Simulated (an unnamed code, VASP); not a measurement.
## InP (2H polytype (invented)): VASP beside the unnamed code

Aim: how closely do two programs agree when they are given the same cell, functional and k mesh? The cell is generated by rule, not measured, and may not be a known phase. The cell is taken from a series of runs on this material, whose earlier steps may have relaxed, scaled, displaced or heated it; both programs get it as it stands.

Method: plane waves, with VASP 6.6.1 beside it; r2SCAN, in the unnamed code.

**1. The starting structure**

Symmetry: P6_3mc, No. 186, hexagonal system. The conventional cell has a = 4.171 Å, b = 4.171 Å, c = 6.843 Å, α = 90.00°, β = 90.00°, γ = 120.00°. Nearest to In lie 4 P at 2.56 Å. Nearest to P lie 4 In at 2.56 Å. Farther neighbours are not listed.

As a file:

```xyz
4
Lattice="4.1713 0.0000 0.0000 -2.0856 3.6124 0.0000 0.0000 0.0000 6.8427" Properties=species:S:1:pos:R:3 pbc="T T T"
In    0.0000    2.4083    0.0014
In    2.0856    1.2041    3.4227
P     0.0000    2.4083    2.5647
P     2.0856    1.2041    5.9860
```

**2. VASP: relaxation of cell and atoms, r2SCAN**

The relaxed volume is the usual yardstick between codes: in a stiff, nearly cubic crystal its relative difference is about their pressure difference at one cell divided by the bulk modulus.

Lines of VASP's logs that name or quote its potential files are left out.

Input file INCAR:

```
SYSTEM = InP
PREC = Accurate
ENCUT = 550
EDIFF = 1E-07
NELM = 120
ISMEAR = 0
SIGMA = 0.01
LREAL = .FALSE.
ALGO = Normal
METAGGA = R2SCAN
LASPH = .TRUE.
NBANDS = 24
LORBIT = 11
LWAVE = .FALSE.
LCHARG = .FALSE.
ISIF = 3
IBRION = 2
NSW = 80
EDIFFG = -0.005
GGA_COMPAT = .FALSE.
NELMIN = 4
EFERMI = MIDGAP
LMIXTAU = .TRUE.
KPAR = 2
```

Input file POSCAR:

```
InP
1.0
    4.1712550000      0.0000000000      0.0000000000
   -2.0856280000      3.6124130000      0.0000000000
    0.0000000000      0.0000000000      6.8427180000
In P
2 2
Direct
    0.3333333547      0.6666667466      0.0001977284
    0.6666666881      0.3333334132      0.5001977284
    0.3333333547      0.6666667466      0.3748023081
    0.6666666881      0.3333334132      0.8748023081
```

Input file KPOINTS:

```
Automatic mesh
0
Gamma
6 6 4
0 0 0
```

Potentials, in the order of the species: In_d and P (PBE family, release 64).

Launch:

```console
> mpirun -np 2 vasp_std
```

Numbers of over 12 decimals in the logs are rounded to 6 here.

The log of the run:

```text
[banner, memory and clock lines left out]
running    2 mpi-ranks, on    1 nodes
 distrk:  each k-point on    1 cores,    2 groups
 distr:  one band on    1 cores,    1 groups

 POSCAR found type information on POSCAR InP
 POSCAR found :  2 types and       4 ions
|                                                                             |
|               ----> ADVICE to this user running VASP <----                  |
|                                                                             |
|     You enforced a specific xc type in the INCAR file but a different       |
|     [... a line on the potential file left out ...]
|     I HOPE YOU KNOW WHAT YOU ARE DOING!                                     |
|                                                                             |

 LDA part: xc-table for (None), standard interpolation
 POSCAR, INCAR and KPOINTS ok, starting setup
 FFT: planning ... GRIDC
 FFT: planning ... GRID_SOFT
 FFT: planning ... GRID
 WAVECAR not read
 entering main loop
       N       E                     dE             d eps       ncg     rms          rms(c)
DAV:   1     0.257945875507E+03    0.25795E+03   -0.17989E+04  1008   0.184E+03
DAV:   2    -0.413189052613E+02   -0.29926E+03   -0.29219E+03  1024   0.423E+02
DAV:   3    -0.706714196555E+02   -0.29353E+02   -0.29121E+02  1328   0.146E+02
DAV:   4    -0.717246270661E+02   -0.10532E+01   -0.10522E+01  1184   0.301E+01
DAV:   5    -0.717842730592E+02   -0.59646E-01   -0.59641E-01  1744   0.616E+00    0.104E+01
DAV:   6    -0.670296876642E+02    0.47546E+01   -0.40923E+00  1328   0.393E+01    0.562E+00
DAV:   7    -0.634427429371E+02    0.35869E+01   -0.10131E+00  1040   0.100E+01    0.261E+00
DAV:   8    -0.644051391578E+02   -0.96240E+00   -0.12689E+00  1080   0.884E+00    0.183E+00
DAV:   9    -0.645303583302E+02   -0.12522E+00   -0.10660E-01  1216   0.290E+00    0.854E-01
DAV:  10    -0.645405958239E+02   -0.10237E-01   -0.86009E-02  1136   0.258E+00    0.193E-01
DAV:  11    -0.645673374100E+02   -0.26742E-01   -0.19459E-02  1200   0.135E+00    0.236E-01
DAV:  12    -0.645657231850E+02    0.16142E-02   -0.29474E-03  1224   0.457E-01    0.290E-01
DAV:  13    -0.645632296435E+02    0.24935E-02   -0.94702E-04  1296   0.245E-01    0.278E-01
DAV:  14    -0.645556090046E+02    0.76206E-02   -0.13441E-02  1032   0.872E-01    0.152E-01
[...]
DAV:  22    -0.645680663820E+02   -0.72596E-06   -0.75431E-07  1088   0.620E-03    0.875E-03
DAV:  23    -0.645680684213E+02   -0.20393E-05   -0.16193E-06  1072   0.145E-02    0.349E-03
DAV:  24    -0.645680697441E+02   -0.13228E-05   -0.45829E-07   952   0.613E-03    0.178E-03
DAV:  25    -0.645680692252E+02    0.51895E-06   -0.38974E-08   776   0.268E-03    0.139E-03
DAV:  26    -0.645680697978E+02   -0.57261E-06   -0.35212E-08   568   0.179E-03    0.904E-04
DAV:  27    -0.645680695236E+02    0.27417E-06   -0.11329E-08   528   0.101E-03    0.469E-04
DAV:  28    -0.645680696577E+02   -0.13407E-06   -0.32379E-09   528   0.657E-04    0.185E-04
DAV:  29    -0.645680696291E+02    0.28613E-07   -0.11645E-09   512   0.302E-04
   1 F= -.64568070E+02 E0= -.64568070E+02  d E =-.645681E+02
 curvature:   0.00 expect dE= 0.000E+00 dE for cont linesearch  0.000E+00
 trial: gam= 0.00000 g(F)=  0.427E-06 g(S)=  0.321E-03 ort = 0.000E+00 (trialstep = 0.100E+01)
 search vector abs. value=  0.321E-03
 bond charge predicted
       N       E                     dE             d eps       ncg     rms          rms(c)
DAV:   1    -0.645715832027E+02   -0.35135E-02   -0.94634E-02  1256   0.526E+00    0.398E-01
DAV:   2    -0.645684736496E+02    0.31096E-02   -0.69649E-03  1264   0.166E+00    0.144E-01
DAV:   3    -0.645679382404E+02    0.53541E-03   -0.16737E-03  1328   0.714E-01    0.716E-02
DAV:   4    -0.645680670490E+02   -0.12881E-03   -0.12140E-04  1016   0.893E-02    0.813E-02
DAV:   5    -0.645681118458E+02   -0.44797E-04   -0.20340E-05  1048   0.481E-02    0.106E-01
DAV:   6    -0.645680766254E+02    0.35220E-04   -0.13396E-04  1008   0.119E-01    0.307E-02
DAV:   7    -0.645681423816E+02   -0.65756E-04   -0.48559E-05  1040   0.715E-02    0.329E-02
DAV:   8    -0.645681418218E+02    0.55978E-06   -0.10578E-05  1200   0.260E-02    0.533E-02
DAV:   9    -0.645681444875E+02   -0.26657E-05   -0.50535E-06  1040   0.175E-02    0.250E-02
DAV:  10    -0.645681445534E+02   -0.65844E-07   -0.42645E-07  1168   0.431E-03
   2 F= -.64568145E+02 E0= -.64568145E+02  d E =-.749243E-04
 trial-energy change:   -0.000075  1 .order   -0.000085   -0.000321    0.000151
 step:   0.6507(harm=  0.6802)  dis= 0.00005  next Energy=   -64.568171 (dE=-0.102E-03)
 bond charge predicted
       N       E                     dE             d eps       ncg     rms          rms(c)
DAV:   1    -0.645685987563E+02   -0.45427E-03   -0.11544E-02  1256   0.185E+00    0.130E-01
DAV:   2    -0.645682271532E+02    0.37160E-03   -0.83610E-04  1272   0.572E-01    0.483E-02
DAV:   3    -0.645681562382E+02    0.70915E-04   -0.20267E-04  1320   0.247E-01    0.294E-02
DAV:   4    -0.645681726004E+02   -0.16362E-04   -0.14916E-05  1016   0.312E-02    0.329E-02
DAV:   5    -0.645681809051E+02   -0.83047E-05   -0.62675E-06  1024   0.263E-02    0.466E-02
DAV:   6    -0.645681692651E+02    0.11640E-04   -0.12481E-05  1008   0.346E-02    0.144E-02
DAV:   7    -0.645681764987E+02   -0.72336E-05   -0.67589E-06  1008   0.263E-02    0.151E-02
DAV:   8    -0.645681754068E+02    0.10919E-05   -0.11974E-06  1232   0.848E-03    0.284E-02
DAV:   9    -0.645681759236E+02   -0.51677E-06   -0.55978E-07   856   0.554E-03    0.806E-03
DAV:  10    -0.645681762168E+02   -0.29320E-06   -0.67207E-08   584   0.242E-03    0.278E-03
DAV:  11    -0.645681762349E+02   -0.18119E-07   -0.14413E-08   512   0.141E-03
   3 F= -.64568176E+02 E0= -.64568176E+02  d E =-.106606E-03
 curvature:  -0.34 expect dE=-0.660E-06 dE for cont linesearch -0.468E-06
 trial: gam= 0.00000 g(F)=  0.330E-06 g(S)=  0.163E-05 ort =-0.211E-04 (trialstep = 0.930E+00)
 search vector abs. value=  0.196E-05
 reached required accuracy - stopping structural energy minimisation
```

Hardware: 2 MPI ranks of Intel Xeon Platinum 8488C (Sapphire Rapids), shared host.

Parts of OUTCAR (step 2):

```text
ion  position               nearest neighbor table
   1  0.333  0.667  0.000-   4 2.56   4 2.56   4 2.56   3 2.56
   2  0.667  0.333  0.500-   3 2.56   3 2.56   3 2.56   4 2.56
   3  0.333  0.667  0.375-   2 2.56   2 2.56   2 2.56   1 2.56
   4  0.667  0.333  0.875-   1 2.56   1 2.56   1 2.56   2 2.56

  LATTYP: Found a hexagonal cell.
 ALAT       =     4.1712550000
 C/A-ratio  =     1.6404458610

 Subroutine GETGRP returns: Found 12 space group operations
 (whereof  6 operations were pure point group operations)

The static configuration has the point symmetry C_3v.
 The point group associated with its full space group is C_6v.

 Found     21 irreducible k-points:

   k-points           NKPTS =     21   k-points in BZ     NKDIM =     21   number of bands    NBANDS=     24

   dimension x,y,z NGX =    32 NGY =   32 NGZ =   54
   dimension x,y,z NGXF=    64 NGYF=   64 NGZF=  108

   ENCUT  =  550.0 eV  40.42 Ry    6.36 a.u.   7.98  7.98 13.08*2*pi/ulx,y,z

   NELECT =      36.0000    total number of electrons

 k-points in reciprocal lattice and weights: Automatic mesh
   0.00000000  0.00000000  0.00000000       0.007
   0.16666667  0.00000000  0.00000000       0.042
   0.33333333  0.00000000  0.00000000       0.042
   0.50000000  0.00000000  0.00000000       0.021
   0.16666667  0.16666667  0.00000000       0.042
   0.33333333  0.16666667  0.00000000       0.083
   0.33333333  0.33333333  0.00000000       0.014
   0.00000000  0.00000000  0.25000000       0.014
   0.16666667  0.00000000  0.25000000       0.083
[...]
0.33333333  0.16666667  0.50000000       0.083
   0.33333333  0.33333333  0.50000000       0.014

 average (electrostatic) potential at core
       1-101.4447       2-101.4447       3 -85.9451       4 -85.9451

 E-fermi :   5.3793

 k-point     1 :       0.0000    0.0000    0.0000
  band No.  band energies     occupation
    ...
     14       3.7809      2.00000
     15       3.7809      2.00000
     16       4.7176      2.00000
     17       4.8234      2.00000
     18       4.8234      2.00000
     19       5.9351      0.00000
     20       6.3782      0.00000
     21       9.1119      0.00000
     22       9.1119      0.00000
     23       9.4272      0.00000
    ...

 k-point     2 :       0.1667    0.0000    0.0000
  band No.  band energies     occupation
    ...
     14       2.3397      2.00000
     15       3.0730      2.00000
     16       3.3578      2.00000
     17       4.4092      2.00000
     18       4.5424      2.00000
     19       7.1494      0.00000
     20       7.3878      0.00000
     21       8.9291      0.00000
     22       9.5911      0.00000
     23       9.7277      0.00000
    ...

 k-point     3 :       0.3333    0.0000    0.0000
  band No.  band energies     occupation
    ...
     14       0.9121      2.00000
     15       1.2472      2.00000
     16       2.7187      2.00000
     17       3.5359      2.00000
     18       4.0324      2.00000
     19       7.1159      0.00000
     20       7.7269      0.00000
     21       9.0787      0.00000
     22       9.9731      0.00000
     23      10.0031      0.00000
    ...

  Total        0.0048910      0.0048910      0.0093307     -0.0000000      0.0000000      0.0000000
  in kB        0.0761674      0.0761674      0.1453077     -0.0000000      0.0000000      0.0000000
  external PRESSURE =       0.0992142 kB  Pullay stress =       0.0000000 kB

  energy-cutoff  :      550.00
  volume of cell :      102.88
      direct lattice vectors                 reciprocal lattice vectors
     4.167939761  0.000000000  0.000000000     0.239926692  0.138521766  0.000000000
    -2.083970380  3.609541918 -0.000000000    -0.000000000  0.277043465 -0.000000000
    -0.000000000  0.000000000  6.838523165    -0.000000000  0.000000000  0.146230403

 POSITION                                       TOTAL-FORCE (eV/Angst)
 -----------------------------------------------------------------------------------
     -0.00000      2.40636      0.00131        -0.000000     -0.000000      0.001309
      2.08397      1.20318      3.42057         0.000000      0.000000      0.001309
     -0.00000      2.40636      2.56314         0.000000      0.000000     -0.001309
      2.08397      1.20318      5.98240         0.000000      0.000000     -0.001309
 -----------------------------------------------------------------------------------
    total drift:                                0.000043     -0.000227     -0.000904

  FREE ENERGIE OF THE ION-ELECTRON SYSTEM (eV)
  ---------------------------------------------------
  free  energy   TOTEN  =       -64.5681762349 eV

  energy  without entropy=      -64.5681762349  energy(sigma->0) =      -64.56817623

 reached required accuracy - stopping structural energy minimisation

 total charge
# of ion       s       p       d       tot
------------------------------------------
    1        0.813   0.780   9.901  11.495
    2        0.813   0.780   9.901  11.495
    3        1.016   1.509   0.000   2.525
    4        1.016   1.509   0.000   2.525
--------------------------------------------------
tot          3.659   4.578  19.803  28.039

[... 3 further parts left out ...]
```

The run keeps the 12 symmetry operations of its start, so it cannot find a distortion of lower symmetry.

(Continued in part 2 of 2.)

[Lines on the potential files, build, host, timing and source positions are cut from VASP's logs without a mark.]

[Logs are printed without paths, hosts, clocks, repeated set-up lines and the standing remarks that a program may print on its own settings, such as how far it seeks lower states.]

[Hosts, paths, dates, database ids (printed as entryN), source tags and the programs' standing remarks are cut or masked in the printed files.]

[VASP runs that did not converge can be left out without a line of their own.]
